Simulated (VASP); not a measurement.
All values below come from PBE GGA, VASP's PBE PAW potentials (set 64) (plane waves; VASP).

A VASP calculation is set up with these files.

### INCAR
```
ALGO=Normal
EDIFF=1E-6
EDIFFG=-0.02
ENCUT=500
GGA=PE
IBRION=2
ISIF=3
ISMEAR=1
LASPH=.True.
LCHARG=.False.
LREAL=.False.
LWAVE=.False.
NELM=100
NSW=40
PREC=Accurate
PSTRESS=450
SIGMA=0.1
SYSTEM=Si
```

File KPOINTS:
```
K-points
0
Gamma
 13 13 13
0 0 0
```

File POSCAR:
```
Si
1.0
  0.0000000000   2.4886853874   2.4886853874
  2.4886853874   0.0000000000   2.4886853874
  2.4886853874   2.4886853874   0.0000000000
Si
2
Cart
  0.0000000000   0.0000000000   0.0000000000
  1.2443426937   1.2443426937   1.2443426937
```

POTCAR, in this order: Si (PBE.64 set). Program: vasp_std.

The run wrote:

OSZICAR:
```
       N       E                     dE             d eps       ncg     rms          rms(c)
DAV:   1     0.849121076356E+01    0.84912E+01   -0.34525E+03  1344   0.774E+02
DAV:   2    -0.991017676828E+01   -0.18401E+02   -0.17769E+02  2064   0.879E+01
DAV:   3    -0.101163078603E+02   -0.20613E+00   -0.20618E+00  1712   0.117E+01
DAV:   4    -0.101170192445E+02   -0.71138E-03   -0.71139E-03  2216   0.738E-01
DAV:   5    -0.101170198996E+02   -0.65514E-06   -0.65499E-06  1792   0.159E-02    0.681E+00
DAV:   6    -0.984350128887E+01    0.27352E+00   -0.20459E-01  1496   0.245E+00    0.428E+00
DAV:   7    -0.973640532952E+01    0.10710E+00   -0.31934E-01  1736   0.318E+00    0.580E-01
DAV:   8    -0.973692845760E+01   -0.52313E-03   -0.77151E-03  1552   0.678E-01    0.104E-01
DAV:   9    -0.973703826995E+01   -0.10981E-03   -0.17759E-04  2080   0.117E-01    0.808E-02
DAV:  10    -0.973705027990E+01   -0.12010E-04   -0.38038E-05  1576   0.429E-02    0.265E-02
DAV:  11    -0.973704995091E+01    0.32899E-06   -0.70032E-07  1656   0.657E-03
   1 F= -.10785647E+01 E0= -.10785827E+01  d E =-.107856E+01
```

File OUTCAR:
```
------------------------ aborting loop because EDIFF is reached ----------------------------------------
  FORCE on cell =-STRESS in cart. coord.  units (eV):
  Direction    XX          YY          ZZ          XY          YZ          ZX
  --------------------------------------------------------------------------------------
  Total        8.6433970      8.6433970      8.6433970      0.0000000      0.0000000      0.0000000
  in kB      449.2158323    449.2158323    449.2158323      0.0000000      0.0000000      0.0000000
  external PRESSURE =      -0.7841677 kB  Pullay stress =     450.0000000 kB
  volume of cell :       30.83
      direct lattice vectors                 reciprocal lattice vectors
     0.000000000  2.488685387  2.488685387    -0.200909284  0.200909284  0.200909284
     2.488685387  0.000000000  2.488685387     0.200909284 -0.200909284  0.200909284
     2.488685387  2.488685387  0.000000000     0.200909284  0.200909284 -0.200909284
 POSITION                                       TOTAL-FORCE (eV/Angst)
 -----------------------------------------------------------------------------------
      0.00000      0.00000      0.00000         0.000000      0.000000      0.000000
      1.24434      1.24434      1.24434        -0.000000     -0.000000     -0.000000
 -----------------------------------------------------------------------------------
    total drift:                                0.000000      0.000000     -0.000000
  FREE ENERGIE OF THE ION-ELECTRON SYSTEM (eV)
  ---------------------------------------------------
  free  energy   TOTEN  =        -9.7370499509 eV

  energy  without entropy=       -9.7371039578  energy(sigma->0) =       -9.73706795
  enthalpy is  TOTEN    =        -1.0785647214 eV   P V=        8.6584852295

 reached required accuracy - stopping structural energy minimisation
```
(Selected blocks of OUTCAR.)

**OUTCAR**
```
 val. band max:        8.7175846844   @ k =  -0.0769   0.0769   0.0000

 cond. band min:       8.7868469233   @ k =   0.4615   0.4615   0.0000


 Fermi energy:         8.7821179333

 k-point     1 :       0.0000    0.0000    0.0000
  band No.  band energies     occupation
      1      -5.1633      2.00000
      2       8.8097      0.55301
      3       8.8097      0.55301
      4       8.8097      0.55301
      5      11.4353      0.00000
      6      11.4353      0.00000
      7      11.4353      0.00000
      8      15.4272      0.00000

 k-point     2 :       0.0769    0.0000    0.0000
  band No.  band energies     occupation
      1      -5.0669      2.00000
      2       7.9811      2.00000
      3       8.6459      2.06613
      4       8.6459      2.06613
      5      11.6761      0.00000
      6      11.6761      0.00000
      7      11.7029      0.00000
      8      15.8022      0.00000

 k-point     3 :       0.1538    0.0000    0.0000
  band No.  band energies     occupation
      1      -4.7793      2.00000
      2       6.3863      2.00000
      3       8.3007      2.00000
      4       8.3007      2.00000
      5      11.8287      0.00000
      6      12.1649      0.00000
      7      12.1649      0.00000
      8      15.8638      0.00000

 k-point     4 :       0.2308    0.0000    0.0000
  band No.  band energies     occupation
      1      -4.3072      2.00000
      2       4.6768      2.00000
      3       7.9528      2.00000
      4       7.9528      2.00000
      5      11.6983      0.00000
      6      12.4492      0.00000
      7      12.4492      0.00000
      8      15.9284      0.00000

 k-point     5 :       0.3077    0.0000    0.0000
  band No.  band energies     occupation
      1      -3.6665      2.00000
      2       3.0453      2.00000
      3       7.6755      2.00000
      4       7.6755      2.00000
      5      11.5113      0.00000
      6      12.3352      0.00000
      7      12.3352      0.00000
...
```

The compound is Si in the diamond structure. It was relaxed first under an external pressure of 45 GPa, with its cubic symmetry kept. This cell is hypothetical: real silicon leaves the diamond structure at a much lower pressure. It is metallic in this run: the threefold level at Γ is partly filled, so the printed band edges do not mark a gap.
